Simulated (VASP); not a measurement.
Computed with LDA (Ceperley-Alder, Perdew-Zunger), VASP's LDA PAW potentials (set 64) (plane waves; VASP).

Input for VASP

### POSCAR
```
LaAl2BRu2
1
    4.2105000000     0.0000000000     0.0000000000
    0.0000000000     4.2105000000     0.0000000000
    0.0000000000     0.0000000000     5.6613000000
La B Al Ru
1 1 2 2
Direct
  0.0000000000   0.0000000000   0.5000000000
  0.0000000000   0.0000000000   0.0000000000
  0.5000000000   0.5000000000   0.2537000000
  0.5000000000   0.5000000000   0.7463000000
  0.0000000000   0.5000000000   0.0000000000
  0.5000000000   0.0000000000   0.0000000000
```

File KPOINTS:
```
Automatic mesh
0
G
  4 4 3
0 0 0
```

### INCAR
```
SYSTEM = LaAl2BRu2
PREC = Accurate; ENCUT = 400; LREAL = .FALSE.
LASPH = .TRUE.
EDIFF = 1E-8; NELM = 100; ALGO = Normal
LMAXMIX = 6
ISMEAR = -1; SIGMA = 0.1
IBRION = 8; NSW = 1; ISIF = 2
LWAVE = .FALSE.; LCHARG = .FALSE.
LEPSILON = .TRUE.
```

POTCAR, in this order: La B Al Ru_pv (LDA.64 set). Program: vasp_std.

The run wrote:

**OSZICAR**
```
...
RMM:   6    -0.791249345214E-02   -0.13840E-04   -0.99320E-06  2642   0.105E-02    0.265E-03
RMM:   7    -0.791471707992E-02   -0.22236E-05   -0.24952E-06  2642   0.529E-03    0.149E-03
RMM:   8    -0.791432944398E-02    0.38764E-06   -0.95961E-07  2703   0.300E-03    0.322E-04
RMM:   9    -0.791491512149E-02   -0.58568E-06   -0.30885E-07  2795   0.134E-03    0.218E-04
RMM:  10    -0.791518934347E-02   -0.27422E-06   -0.16947E-07  2735   0.727E-04    0.136E-04
RMM:  11    -0.791540500854E-02   -0.21567E-06   -0.16772E-07  2722   0.461E-04    0.492E-05
RMM:  12    -0.791541035258E-02   -0.53440E-08   -0.76113E-08  2707   0.300E-04    0.260E-05
 Linear response progress:
  Degree of freedom:   6/  9
       N       E                     dE             d eps       ncg     rms          rms(c)
RMM:   1    -0.113212419276E-01   -0.11321E-01    0.69074E-04  1310   0.769E-01
RMM:   2    -0.909737954634E-02    0.22239E-02   -0.15974E-03  1277   0.230E-01    0.108E-01
RMM:   3    -0.916762644626E-02   -0.70247E-04   -0.14904E-03  1240   0.250E-01    0.115E-01
RMM:   4    -0.908173773799E-02    0.85889E-04   -0.24458E-04  1118   0.130E-01    0.467E-02
RMM:   5    -0.913779922660E-02   -0.56061E-04   -0.12009E-04  1299   0.618E-02    0.136E-02
RMM:   6    -0.915507869366E-02   -0.17279E-04   -0.27596E-05  1275   0.334E-02    0.684E-03
RMM:   7    -0.915532428682E-02   -0.24559E-06   -0.11156E-05  1442   0.112E-02    0.280E-03
RMM:   8    -0.915604437443E-02   -0.72009E-06   -0.18966E-06  1455   0.416E-03    0.163E-03
RMM:   9    -0.915688567189E-02   -0.84130E-06   -0.49237E-07  1446   0.247E-03    0.475E-04
RMM:  10    -0.915664160169E-02    0.24407E-06   -0.15839E-07  1409   0.148E-03    0.361E-04
RMM:  11    -0.915691237956E-02   -0.27078E-06   -0.78682E-08  1580   0.609E-04    0.120E-04
RMM:  12    -0.915692613287E-02   -0.13753E-07   -0.21559E-08  1447   0.384E-04    0.769E-05
RMM:  13    -0.915695234855E-02   -0.26216E-07   -0.31146E-08  1472   0.269E-04    0.284E-05
RMM:  14    -0.915695936471E-02   -0.70162E-08   -0.20277E-08  1553   0.175E-04    0.137E-05
 Linear response progress:
  Degree of freedom:   7/  9
       N       E                     dE             d eps       ncg     rms          rms(c)
RMM:   1    -0.570307298074E+00   -0.57031E+00    0.41088E+00  1262   0.434E+01
RMM:   2    -0.672459441831E+00   -0.10215E+00   -0.15861E-01  1766   0.246E+00    0.166E-01
RMM:   3    -0.674113070931E+00   -0.16536E-02   -0.12462E-02  1946   0.482E-01    0.943E-02
RMM:   4    -0.674255236476E+00   -0.14217E-03   -0.22783E-03  2046   0.181E-01    0.415E-02
RMM:   5    -0.674275880436E+00   -0.20644E-04   -0.34788E-04  2173   0.730E-02    0.119E-02
RMM:   6    -0.674211500953E+00    0.64379E-04   -0.74561E-05  2111   0.294E-02    0.563E-03
RMM:   7    -0.674208228499E+00    0.32725E-05   -0.19471E-05  2229   0.136E-02    0.329E-03
RMM:   8    -0.674209732973E+00   -0.15045E-05   -0.74738E-06  2257   0.724E-03    0.186E-03
RMM:   9    -0.674212346202E+00   -0.26132E-05   -0.43669E-06  2162   0.485E-03    0.115E-03
RMM:  10    -0.674215382767E+00   -0.30366E-05   -0.20966E-06  2238   0.316E-03    0.417E-04
RMM:  11    -0.674216934448E+00   -0.15517E-05   -0.14531E-06  2270   0.216E-03    0.112E-04
RMM:  12    -0.674217433473E+00   -0.49903E-06   -0.76514E-07  2255   0.171E-03    0.449E-05
RMM:  13    -0.674217555540E+00   -0.12207E-06   -0.57093E-07  2305   0.145E-03    0.328E-05
RMM:  14    -0.674217753340E+00   -0.19780E-06   -0.39505E-07  2221   0.132E-03    0.135E-05
RMM:  15    -0.674217682587E+00    0.70753E-07   -0.32107E-07  2329   0.119E-03    0.219E-05
RMM:  16    -0.674217733300E+00   -0.50713E-07   -0.24808E-07  2284   0.113E-03    0.171E-05
RMM:  17    -0.674217722685E+00    0.10615E-07   -0.14608E-07  2350   0.106E-03    0.307E-05
RMM:  18    -0.674217752525E+00   -0.29841E-07   -0.21809E-07  2331   0.103E-03    0.283E-05
RMM:  19    -0.674217686903E+00    0.65622E-07   -0.11105E-07  2392   0.994E-04    0.500E-05
RMM:  20    -0.674217685881E+00    0.10220E-08   -0.84269E-08  2393   0.967E-04    0.528E-05
 Linear response progress:
  Degree of freedom:   8/  9
       N       E                     dE             d eps       ncg     rms          rms(c)
RMM:   1    -0.588478506890E+00   -0.58848E+00    0.29953E+00  1271   0.429E+01
RMM:   2    -0.688177957905E+00   -0.99699E-01   -0.17765E-01  1760   0.274E+00    0.189E-01
RMM:   3    -0.690426398709E+00   -0.22484E-02   -0.12572E-02  1933   0.492E-01    0.110E-01
RMM:   4    -0.690652102876E+00   -0.22570E-03   -0.21292E-03  2005   0.173E-01    0.413E-02
RMM:   5    -0.690696456801E+00   -0.44354E-04   -0.39482E-04  2187   0.701E-02    0.115E-02
RMM:   6    -0.690600034231E+00    0.96423E-04   -0.80670E-05  2074   0.347E-02    0.523E-03
RMM:   7    -0.690612109518E+00   -0.12075E-04   -0.32656E-05  2237   0.149E-02    0.334E-03
RMM:   8    -0.690616720938E+00   -0.46114E-05   -0.10874E-05  2220   0.813E-03    0.200E-03
RMM:   9    -0.690622136035E+00   -0.54151E-05   -0.63833E-06  2252   0.515E-03    0.544E-04
RMM:  10    -0.690623456390E+00   -0.13204E-05   -0.25880E-06  2244   0.324E-03    0.411E-04
RMM:  11    -0.690625455494E+00   -0.19991E-05   -0.21043E-06  2202   0.233E-03    0.217E-04
RMM:  12    -0.690627395343E+00   -0.19398E-05   -0.96925E-07  2224   0.189E-03    0.642E-05
RMM:  13    -0.690627475297E+00   -0.79954E-07   -0.88911E-07  2304   0.157E-03    0.450E-05
RMM:  14    -0.690627722322E+00   -0.24703E-06   -0.45854E-07  2240   0.139E-03    0.109E-05
RMM:  15    -0.690627836479E+00   -0.11416E-06   -0.41944E-07  2305   0.125E-03    0.190E-05
RMM:  16    -0.690627967163E+00   -0.13068E-06   -0.21663E-07  2265   0.116E-03    0.128E-05
RMM:  17    -0.690627949062E+00    0.18102E-07   -0.23232E-07  2328   0.109E-03    0.299E-05
RMM:  18    -0.690628041508E+00   -0.92446E-07   -0.11093E-07  2277   0.103E-03    0.277E-05
RMM:  19    -0.690628072719E+00   -0.31210E-07   -0.14147E-07  2392   0.980E-04    0.314E-05
RMM:  20    -0.690628104473E+00   -0.31755E-07   -0.87878E-08  2358   0.947E-04    0.313E-05
 Linear response progress:
  Degree of freedom:   9/  9
       N       E                     dE             d eps       ncg     rms          rms(c)
RMM:   1    -0.574457143976E+00   -0.57446E+00    0.51429E+00  1246   0.442E+01
RMM:   2    -0.677446290814E+00   -0.10299E+00   -0.26601E-01  1707   0.292E+00    0.183E-01
RMM:   3    -0.679275836025E+00   -0.18295E-02   -0.15123E-02  1839   0.586E-01    0.895E-02
RMM:   4    -0.679550113548E+00   -0.27428E-03   -0.33614E-03  2025   0.222E-01    0.398E-02
RMM:   5    -0.679516032074E+00    0.34081E-04   -0.45522E-04  2182   0.783E-02    0.179E-02
RMM:   6    -0.679443136054E+00    0.72896E-04   -0.76257E-05  2137   0.341E-02    0.104E-02
RMM:   7    -0.679431687487E+00    0.11449E-04   -0.23544E-05  2124   0.194E-02    0.426E-03
RMM:   8    -0.679420271653E+00    0.11416E-04   -0.92221E-06  2228   0.888E-03    0.170E-03
RMM:   9    -0.679416367298E+00    0.39044E-05   -0.35536E-06  2189   0.491E-03    0.102E-03
RMM:  10    -0.679415760574E+00    0.60672E-06   -0.14641E-06  2198   0.283E-03    0.577E-04
RMM:  11    -0.679416658250E+00   -0.89768E-06   -0.88749E-07  2227   0.183E-03    0.184E-04
RMM:  12    -0.679417474244E+00   -0.81599E-06   -0.88913E-07  2196   0.132E-03    0.882E-05
RMM:  13    -0.679417593583E+00   -0.11934E-06   -0.27345E-07  2283   0.984E-04    0.467E-05
RMM:  14    -0.679417615802E+00   -0.22219E-07    0.54651E-08  2182   0.866E-04    0.266E-05
RMM:  15    -0.679417518944E+00    0.96858E-07   -0.62809E-08  2264   0.760E-04    0.245E-05
RMM:  16    -0.679417524117E+00   -0.51730E-08   -0.77705E-08  2222   0.709E-04    0.396E-05
 Linear response finished
```

### OUTCAR
```
------------------------ aborting loop because EDIFF is reached ----------------------------------------

 HEAD OF MICROSCOPIC STATIC DIELECTRIC TENSOR (INDEPENDENT PARTICLE, excluding Hartree and local field effects)
 ------------------------------------------------------
          73.847819     0.000000    -0.000000
           0.000000    73.847819     0.000000
          -0.000000     0.000000    34.035252
 ------------------------------------------------------

 MACROSCOPIC STATIC DIELECTRIC TENSOR (including local field effects in DFT)
 ------------------------------------------------------
          71.924109     0.000000    -0.000000
           0.000000    71.924109    -0.000000
           0.000000    -0.000000    31.992752
 ------------------------------------------------------

 PIEZOELECTRIC TENSOR (including local field effects)  for field in x, y, z        (e  Angst)
          XX          YY          ZZ          XY          YZ          ZX
  --------------------------------------------------------------------------------
  x     0.00000     0.00000     0.00000     0.00000     0.00000     0.00000
  y     0.00000     0.00000     0.00000     0.00000     0.00000     0.00000
  z     0.00000     0.00000     0.00000     0.00000     0.00000     0.00000

 PIEZOELECTRIC TENSOR (including local field effects)  for field in x, y, z        (C/m^2)
          XX          YY          ZZ          XY          YZ          ZX
  --------------------------------------------------------------------------------
  x     0.00000     0.00000     0.00000     0.00000     0.00000     0.00000
  y     0.00000     0.00000     0.00000     0.00000     0.00000     0.00000
  z     0.00000     0.00000     0.00000     0.00000     0.00000     0.00000

 BORN EFFECTIVE CHARGES (including local field effects) (in |e|, cummulative output)
 ---------------------------------------------------------------------------------
 ion    1
    1     5.05650     0.00000     0.00000
    2     0.00000     5.05650     0.00000
    3     0.00000     0.00000     5.83585
 ion    2
    1     5.18456     0.00000     0.00000
    2     0.00000     5.18456     0.00000
    3     0.00000    -0.00000     1.05790
 ion    3
    1     0.58659     0.00000     0.00000
    2     0.00000     0.58659     0.00000
    3     0.00000    -0.00000     2.14999
 ion    4
    1     0.58659     0.00000     0.00000
    2     0.00000     0.58659     0.00000
    3     0.00000    -0.00000     2.14999
 ion    5
    1    -7.26996     0.00000     0.00000
    2     0.00000    -4.14428     0.00000
    3     0.00000    -0.00000    -5.59686
 ion    6
    1    -4.14428     0.00000     0.00000
    2     0.00000    -7.26996     0.00000
    3     0.00000    -0.00000    -5.59686

   1 f  =   16.224829 THz   101.943607 2PiTHz  541.202038 cm-1    67.100471 meV
             X         Y         Z           dx          dy          dz
      0.000000  0.000000  2.830650     0.002365   -0.010552    0.000000
      0.000000  0.000000  0.000000     0.210654   -0.939803    0.000000
      2.105250  2.105250  1.436272    -0.006740    0.030071    0.000000
      2.105250  2.105250  4.225028    -0.006740    0.030071   -0.000000
      0.000000  2.105250  0.000000    -0.007112    0.256915   -0.000000
      2.105250  0.000000  0.000000    -0.057587    0.031727    0.000000

   2 f  =   16.224829 THz   101.943607 2PiTHz  541.202038 cm-1    67.100471 meV
             X         Y         Z           dx          dy          dz
      0.000000  0.000000  2.830650     0.010552    0.002365    0.000000
      0.000000  0.000000  0.000000     0.939803    0.210654   -0.000000
      2.105250  2.105250  1.436272    -0.030071   -0.006740   -0.000000
      2.105250  2.105250  4.225028    -0.030071   -0.006740    0.000000
      0.000000  2.105250  0.000000    -0.031727   -0.057587    0.000000
      2.105250  0.000000  0.000000    -0.256915   -0.007112    0.000000

   3 f  =   11.326236 THz    71.164841 2PiTHz  377.802573 cm-1    46.841528 meV
             X         Y         Z           dx          dy          dz
      0.000000  0.000000  2.830650    -0.000000   -0.000000   -0.227852
      0.000000  0.000000  0.000000     0.000000    0.000000    0.972394
      2.105250  2.105250  1.436272    -0.000000    0.000000    0.013918
      2.105250  2.105250  4.225028    -0.000000    0.000000    0.013918
      0.000000  2.105250  0.000000    -0.000000    0.000000   -0.032758
      2.105250  0.000000  0.000000    -0.000000   -0.000000   -0.032758

   4 f  =   11.235025 THz    70.591745 2PiTHz  374.760101 cm-1    46.464310 meV
             X         Y         Z           dx          dy          dz
      0.000000  0.000000  2.830650     0.000000   -0.000000   -0.000000
      0.000000  0.000000  0.000000     0.000000    0.000000    0.000000
      2.105250  2.105250  1.436272    -0.000000    0.000000   -0.707107
      2.105250  2.105250  4.225028     0.000000    0.000000    0.707107
      0.000000  2.105250  0.000000    -0.000000    0.000000   -0.000000
      2.105250  0.000000  0.000000     0.000000   -0.000000   -0.000000

   5 f  =    8.946898 THz    56.215019 2PiTHz  298.436396 cm-1    37.001381 meV
             X         Y         Z           dx          dy          dz
      0.000000  0.000000  2.830650    -0.089626   -0.047445    0.000000
      0.000000  0.000000  0.000000     0.054607    0.028907   -0.000000
      2.105250  2.105250  1.436272     0.469635    0.248610    0.000000
      2.105250  2.105250  4.225028     0.469635    0.248610   -0.000000
      0.000000  2.105250  0.000000    -0.552407    0.081711    0.000000
      2.105250  0.000000  0.000000     0.154355   -0.292427    0.000000

   6 f  =    8.946898 THz    56.215019 2PiTHz  298.436396 cm-1    37.001381 meV
             X         Y         Z           dx          dy          dz
      0.000000  0.000000  2.830650    -0.047445    0.089626   -0.000000
      0.000000  0.000000  0.000000     0.028907   -0.054607    0.000000
      2.105250  2.105250  1.436272     0.248610   -0.469635    0.000000
      2.105250  2.105250  4.225028     0.248610   -0.469635    0.000000
      0.000000  2.105250  0.000000    -0.292427   -0.154355   -0.000000
      2.105250  0.000000  0.000000     0.081711    0.552407   -0.000000
...
```
(Selected blocks of OUTCAR.)

### OUTCAR
```
 val. band max:        8.9085486408   @ k =   0.5000   0.0000   0.0000

 cond. band min:       9.1157842777   @ k =   0.0000   0.0000   0.3333


 Fermi energy:         8.9245468969

 k-point     1 :       0.0000    0.0000    0.0000
  band No.  band energies     occupation
      1     -33.5797      2.00000
      2     -33.5797      2.00000
      3     -33.2969      2.00000
      4     -33.2969      2.00000
      5     -33.1259      2.00000
      6     -33.0807      2.00000
      7     -23.2533      2.00000
      8      -7.1462      2.00000
      9      -6.9696      2.00000
     10      -6.9696      2.00000
     11      -0.4834      2.00000
     12       1.5545      2.00000
     13       4.1950      2.00000
     14       4.9948      2.00000
     15       5.5070      2.00000
     16       5.5070      2.00000
     17       5.9186      2.00000
     18       6.8262      2.00000
     19       7.8754      1.99994
     20       7.8790      1.99994
     21       7.8790      1.99994
     22       7.9572      1.99987
     23       7.9572      1.99987
     24       8.3621      1.99281
     25       9.7172      0.00072
     26       9.8471      0.00020
     27      10.3916      0.00000
     28      10.5807      0.00000

 k-point     2 :       0.2500    0.0000    0.0000
  band No.  band energies     occupation
      1     -33.5614      2.00000
      2     -33.5611      2.00000
      3     -33.3176      2.00000
      4     -33.3156      2.00000
      5     -33.1188      2.00000
      6     -33.0871      2.00000
      7     -23.2437      2.00000
      8      -7.1601      2.00000
      9      -7.1298      2.00000
     10      -6.9507      2.00000
     11       0.1073      2.00000
     12       1.9620      2.00000
     13       4.7642      2.00000
     14       4.7932      2.00000
     15       5.1717      2.00000
     16       5.7925      2.00000
     17       5.8331      2.00000
     18       6.0114      2.00000
     19       6.4798      2.00000
     20       6.9567      2.00000
...
```

The compound is a metal in this run: the band edges printed are only the levels nearest the Fermi energy on the mesh, not a gap. The static dielectric tensor and Born charges are defined for insulators, so the values printed here are artefacts of the finite mesh and have no physical meaning. The piezoelectric tensor is zero because the crystal has inversion symmetry.

The structure comes from a measured LaAl2BRu2 entry of the Crystallography Open Database, whose conditions weren't checked. The cell was not relaxed at this level. The k-mesh is coarse (spacing up to 0.37 per Å, 2π included), so the numbers may not be converged in it. The run is one of a series of settings (EDIFF = 1E-8, IBRION = 8, LEPSILON = .TRUE., NSW = 1 against the base run), some of them coarse on purpose.
